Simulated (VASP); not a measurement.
# KSe3I (R3m) in VASP: single point with r2SCAN

Aim: the single point of KSe3I with r2SCAN.

Program: VASP 6.6.1. These are calculated values, not measurements. Logs are shortened: lines on timing, memory, paths and dates and some standing lists are left out, and cuts for length are marked.

## 1. The cell of the first run

It takes space group R3m (No. 160, trigonal). The conventional cell has a = 7.336 Å, b = 7.336 Å, c = 11.609 Å, α = 90.00°, β = 90.00°, γ = 120.00°. K (site symmetry 3m) has 9 Se at 3.55 to 3.77 Å and 6 I at 4.55 to 4.77 Å within 4.8 Å. I (site symmetry 3m) has 3 Se at 2.54 Å within 3.4 Å. Se (site symmetry m) has 1 I at 2.54 Å and 2 Se at 3.18 Å within 3.4 Å.

## 2. Single point, r2SCAN

The input, POSCAR:

```
KSe3I
1.0
    3.6681905729      2.1178308147      3.8695855517
   -3.6681905729      2.1178308147      3.8695855517
    0.0000000000     -4.2356616293      3.8695855517
K I Se
1 1 3
Direct
    0.0023265074      0.0023265074      0.0023265074
    0.4799007631      0.4799007631      0.4799007631
    0.5963936561      0.5963936561      0.0300897274
    0.0300897274      0.5963936561      0.5963936561
    0.5963936561      0.0300897274      0.5963936561
```

The input, INCAR.step1:

```
SYSTEM = KSe3I
  PREC = Accurate
  ENCUT = 520
  ISMEAR = 0
  SIGMA = 0.03
  LREAL = .False.
  LASPH = .True.
  NELM = 60
  NBANDS = 25
  GGA = PE
  ALGO = Normal
  EDIFF = 1E-4
  LWAVE = .True.
  LCHARG = .False.
```

The input, INCAR.step2:

```
SYSTEM = KSe3I
  PREC = Accurate
  ENCUT = 520
  EDIFF = 1E-6
  ISMEAR = 0
  SIGMA = 0.03
  LREAL = .False.
  LASPH = .True.
  NELM = 60
  ALGO = Normal
  ISIF = 2
  LWAVE = .False.
  LCHARG = .False.
  METAGGA = R2SCAN
  LMIXTAU = .True.
  NBANDS = 25
  ISTART = 1
```

The input, KPOINTS:

```
Automatic mesh
0
Gamma
  4 4 4
  0 0 0
```

Potentials or basis: VASP PAW PBE potentials, release 64 (K_sv, I, Se).

Command:

```sh
$ cat potpaw_PBE.64/K_sv/POTCAR potpaw_PBE.64/I/POTCAR potpaw_PBE.64/Se/POTCAR > POTCAR
$ cp INCAR.step1 INCAR
$ mpirun -np 1 vasp_std > vasp.out
$ cp INCAR.step2 INCAR
$ mpirun -np 1 vasp_std > vasp.out
```

OUTCAR:

```text
SYSTEM = KSe3I
   PREC = Accurate
   ENCUT = 520
   EDIFF = 1E-6
   ISMEAR = 0
   LREAL = .False.
   LASPH = .True.
   NELM = 60
   ISIF = 2
   METAGGA = R2SCAN
   ISTART = 1

 ion  position               nearest neighbor table
   1  0.002  0.002  0.002-
   2  0.480  0.480  0.480-   3 2.54   4 2.54   5 2.54
   3  0.596  0.596  0.030-   2 2.54
   4  0.030  0.596  0.596-   2 2.54
   5  0.596  0.030  0.596-   2 2.54

  LATTYP: Found a trigonal (rhomboedric) cell.
 ALAT       =     5.7371178985
 COS(alpha) =     0.1823899391

  Lattice vectors:

 A1 = (   3.6681905729,   2.1178308147,   3.8695855517)
 A2 = (  -3.6681905729,   2.1178308147,   3.8695855517)
 A3 = (   0.0000000000,  -4.2356616293,   3.8695855517)

Analysis of symmetry for initial positions (statically):
=====================================================================
 Subroutine PRICEL returns:
 Original cell was already a primitive cell.

 Routine SETGRP: Setting up the symmetry group for a
 trigonal (rhombohedral) supercell.

 Subroutine GETGRP returns: Found  6 space group operations
 (whereof  6 operations were pure point group operations)
 out of a pool of 12 trial point group operations.

The static configuration has the point symmetry C_3v.

Analysis of symmetry for dynamics (positions and initial velocities):
=====================================================================
 Subroutine PRICEL returns:
 Original cell was already a primitive cell.

 Routine SETGRP: Setting up the symmetry group for a
 trigonal (rhombohedral) supercell.

 Subroutine GETGRP returns: Found  6 space group operations
 (whereof  6 operations were pure point group operations)
 out of a pool of 12 trial point group operations.

The dynamic configuration has the point symmetry C_3v.

 Subroutine INISYM returns: Found  6 space group operations
 (whereof  6 operations are pure point group operations),
 and found     1 'primitive' translations

----------------------------------------------------------------------------------------

                                     Primitive cell

  volume of cell :     180.3677

  direct lattice vectors                    reciprocal lattice vectors
     3.668190573  2.117830815  3.869585552     0.136306986  0.078696875  0.086141869
    -3.668190573  2.117830815  3.869585552    -0.136306986  0.078696875  0.086141869
     0.000000000 -4.235661629  3.869585552     0.000000000 -0.157393750  0.086141869

  length of vectors
     5.737117898  5.737117898  5.737117898     0.179424675  0.179424675  0.179424675

  position of ions in fractional coordinates (direct lattice)
     0.002326507  0.002326507  0.002326507
     0.479900763  0.479900763  0.479900763
     0.596393656  0.596393656  0.030089727
     0.030089727  0.596393656  0.596393656
     0.596393656  0.030089727  0.596393656

  ion indices of the primitive-cell ions
   primitive index   ion index
                 1           1
                 2           2
                 3           3
                 4           4
                 5           5

----------------------------------------------------------------------------------------

 KPOINTS: Automatic mesh

Automatic generation of k-mesh.
 Grid dimensions read from file:
 generate k-points for:    4    4    4

 Generating k-lattice:

  Cartesian coordinates                     Fractional coordinates (reciprocal lattice)
     0.034076746  0.019674219  0.021535467     0.250000000 -0.000000000  0.000000000
    -0.034076746  0.019674219  0.021535467    -0.000000000  0.250000000  0.000000000
     0.000000000 -0.039348437  0.021535467     0.000000000  0.000000000  0.250000000

  Length of vectors
     0.044856169  0.044856169  0.044856169

  Shift w.r.t. Gamma in fractional coordinates (k-lattice)
     0.000000000  0.000000000  0.000000000

 Subroutine IBZKPT returns following result:
 ===========================================

 Found     13 irreducible k-points:

 Following reciprocal coordinates:
            Coordinates               Weight
  0.000000  0.000000  0.000000      1.000000
  0.250000  0.000000  0.000000      6.000000
  0.500000  0.000000  0.000000      3.000000
  0.250000  0.250000  0.000000      6.000000
  0.500000  0.250000 -0.000000     12.000000
 -0.250000  0.250000  0.000000      6.000000
  0.500000  0.500000  0.000000      3.000000
  0.250000  0.250000  0.250000      2.000000
  0.500000  0.250000  0.250000      6.000000
 -0.250000  0.250000  0.250000      6.000000
  0.500000  0.500000  0.250000      6.000000
 -0.250000  0.500000  0.250000      6.000000
  0.500000  0.500000  0.500000      1.000000
   k-points           NKPTS =     13   k-points in BZ     NKDIM =     13   number of bands    NBANDS=     25
   number of dos      NEDOS =    301   number of ions     NIONS =      5
   total plane-waves  NPLWV = 110592
   dimension x,y,z NGX =    48 NGY =   48 NGZ =   48
   dimension x,y,z NGXF=    96 NGYF=   96 NGZF=   96
   ions per type =               1   1   3
   NGX,Y,Z   is equivalent  to a cutoff of  13.91, 13.91, 13.91 a.u.
   NGXF,Y,Z  is equivalent  to a cutoff of  27.82, 27.82, 27.82 a.u.
 SYSTEM =  KSe3I
   PREC   = accura    normal or accurate (medium, high low for compatibility)
   ISTART =      1    job   : 0-new  1-cont  2-samecut
   ICHARG =      0    charge: 1-file 2-atom 10-const
   ISPIN  =      1    spin polarized calculation?
   LNONCOLLINEAR =      F non collinear calculations
   LSORBIT =      F    spin-orbit coupling
   LASPH  =      T    aspherical Exc in radial PAW
   ENCUT  =  520.0 eV  38.22 Ry    6.18 a.u.  10.67 10.67 10.67*2*pi/ulx,y,z
   NELM   =     60;   NELMIN=  2; NELMDL=  0     # of ELM steps
   EDIFF  = 0.1E-05   stopping-criterion for ELM
   LREAL  =      F    real-space projection
   EDIFFG = 0.1E-04   stopping-criterion for IOM
   NSW    =      0    number of steps for IOM
   IBRION =     -1    ionic relax: 0-MD 1-quasi-New 2-CG
   NFREE  =      0    steps in history (QN), initial steepest desc. (CG)
   ISIF   =      2    stress and relaxation
   ISYM   =      2    0-nonsym 1-usesym 2-fastsym
   POTIM  = 0.5000    time-step for ionic-motion
   TEBEG  =    0.0;   TEEND  =   0.0 temperature during run
   PSTRESS=    0.0 pullay stress
   NELECT =      34.0000    total number of electrons
   NUPDOWN=      -1.0000    fix difference up-down
   EMIN   =  10.00;   EMAX   =-10.00  energy-range for DOS
   EFERMI =   0.00;   METHOD = LEGACY
   ISMEAR =     0;   SIGMA  =   0.03  broadening in eV -4-tet -1-fermi 0-gaus
   EFERMI_NEDOS =   21; number of points for ismear=-14 and -15
   IALGO  =     38    algorithm
   IMIX   =      4    mixing-type and parameters
     AMIX     =   0.40;   BMIX     =  1.00
     AMIX_MAG =   1.60;   BMIX_MAG =  1.00
  volume/ion in A,a.u.               =      36.07       243.44
  Fermi-wavevector in a.u.,A,eV,Ry     =   0.938674  1.773837 11.988218  0.881109
  Thomas-Fermi vector in A             =   2.065910
   LORBIT       =      0    0 simple, 1 ext, 2 COOP (PROOUT), +10 PAW based schemes
   METAGGA = R2SCAN    functional components
   LHFCALC =     F    Hartree Fock is set to
   AEXX    =    0.0000 exact exchange contribution
   IVDW    =     0    specifies the selected vdW correction
   LEPSILON=     F    determine dielectric tensor
   LRPA    =     F    only Hartree local field effects (RPA)
 non-spin polarized calculation
 Gauss-broadening in eV      SIGMA  =   0.03
  energy-cutoff  :      520.00
  volume of cell :      180.37
 maximum number of plane-waves:      4892
 NGX is ok and might be reduce to    48
   NGX = 21   NGY = 21   NGZ = 21

 number of electron      34.0000000 magnetization

 Free energy of the ion-electron system (eV)
  ---------------------------------------------------
  ext. energy  EPLUGINS =         0.00000000
  ---------------------------------------------------
  free energy    TOTEN  =       -73.64816275 eV

  energy without entropy =      -73.64711992  energy(sigma->0) =      -73.64764134

 E-fermi :   1.1046     XC(G=0):  -8.0602

 val. band max:        1.0840763127   @ k =   0.5000   0.5000   0.2500
 cond. band min:       1.1579508381   @ k =   0.2500   0.2500   0.2500
 fundamental gap:      0.0738745254
 Fermi energy:         1.1046371844

 k-point     1 :       0.0000    0.0000    0.0000
  band No.  band energies     occupation
      1     -29.9757      2.00000
      2     -15.1124      2.00000
      3     -12.7012      2.00000
      4     -12.6784      2.00000
      5     -12.6784      2.00000
      6     -11.3439      2.00000
[... 17 lines left out ...]
     24       8.0341      0.00000
     25       8.0341      0.00000

 k-point     2 :       0.2500    0.0000    0.0000
  band No.  band energies     occupation
      1     -29.9756      2.00000
      2     -15.0567      2.00000
      3     -12.7098      2.00000
      4     -12.6793      2.00000
      5     -12.6771      2.00000
      6     -11.7348      2.00000
[... 17 lines left out ...]
     24       7.7080      0.00000
     25       8.4137      0.00000

 k-point     3 :       0.5000    0.0000    0.0000
  band No.  band energies     occupation
      1     -29.9756      2.00000
      2     -14.9962      2.00000
      3     -12.7236      2.00000
      4     -12.6785      2.00000
      5     -12.6757      2.00000
      6     -12.0060      2.00000
[... 244 lines left out ...]
 k-point    12 :      -0.2500    0.5000    0.2500
  band No.  band energies     occupation
      1     -29.9755      2.00000
      2     -14.9155      2.00000
      3     -12.7577      2.00000
      4     -12.6878      2.00000
      5     -12.6839      2.00000
      6     -11.9951      2.00000
[... 17 lines left out ...]
     24       8.0160      0.00000
     25       8.1982      0.00000

 k-point    13 :       0.5000    0.5000    0.5000
  band No.  band energies     occupation
      1     -29.9754      2.00000
      2     -14.8930      2.00000
      3     -12.7137      2.00000
      4     -12.6835      2.00000
      5     -12.6835      2.00000
      6     -11.4924      2.00000
[... 17 lines left out ...]
     24       7.7650      0.00000
     25       8.1120      0.00000

------------------------ aborting loop because EDIFF is reached ----------------------------------------

  FORCE on cell =-STRESS in cart. coord.  units (eV):
  Direction    XX          YY          ZZ          XY          YZ          ZX
  --------------------------------------------------------------------------------------
  -------------------------------------------------------------------------------------
  Total       -0.1169896     -0.1169896     -0.0235484      0.0000000     -0.0000000      0.0000000
  in kB       -1.0391992     -1.0391992     -0.2091763      0.0000000     -0.0000000      0.0000000
  external PRESSURE =      -0.7625249 kB  Pullay stress =       0.0000000 kB

 VOLUME and BASIS-vectors are now :
 -----------------------------------------------------------------------------
  energy-cutoff  :      520.00
  volume of cell :      180.37
      direct lattice vectors                 reciprocal lattice vectors
     3.668190573  2.117830815  3.869585552     0.136306986  0.078696875  0.086141869
    -3.668190573  2.117830815  3.869585552    -0.136306986  0.078696875  0.086141869
     0.000000000 -4.235661629  3.869585552     0.000000000 -0.157393750  0.086141869

 POSITION                                       TOTAL-FORCE (eV/Angst)
 -----------------------------------------------------------------------------------
      0.00000      0.00000      0.02701         0.000000     -0.000000     -0.004407
      0.00000      0.00000      5.57105         0.000000     -0.000000     -0.008130
      0.00000      2.39867      4.73203         0.000000     -0.013995      0.004179
     -2.07731     -1.19934      4.73203         0.012120      0.006997      0.004179
      2.07731     -1.19934      4.73203        -0.012120      0.006997      0.004179
 -----------------------------------------------------------------------------------
    total drift:                                0.000000      0.000000      0.000285

  FREE ENERGIE OF THE ION-ELECTRON SYSTEM (eV)
  ---------------------------------------------------
  free  energy   TOTEN  =       -73.6481627483 eV

  energy  without entropy=      -73.6471199228  energy(sigma->0) =      -73.64764134
```

It took 3.3 min on 1 thread of Intel Xeon Platinum 8488C (Sapphire Rapids), shared host; peak memory 0.37 GiB.

What came out:

```
Free energy            : -73.6482 eV
Pressure               : -0.1 GPa
Largest force          : 0.015 eV/Å
Band gap on the k mesh : zero (bands 17 and 18 overlap by 0.06 eV)
```

Forces in eV/Å, atoms in the order of the input:
```
K    0.000  0.000 -0.004
I    0.000  0.000 -0.008
Se   0.000 -0.014  0.004
Se   0.012  0.007  0.004
Se  -0.012  0.007  0.004
```

Stress tensor (GPa, compression positive):
```
-0.10  0.00  0.00
 0.00 -0.10  0.00
 0.00  0.00 -0.02
```

Caveat: the PAW data sets were made with another functional, which shifts forces and pressure a little; spin-orbit coupling is left out, which moves the levels of the heavy elements.

The gap in the log of VASP goes by the Fermi energy; the results here count the filled bands.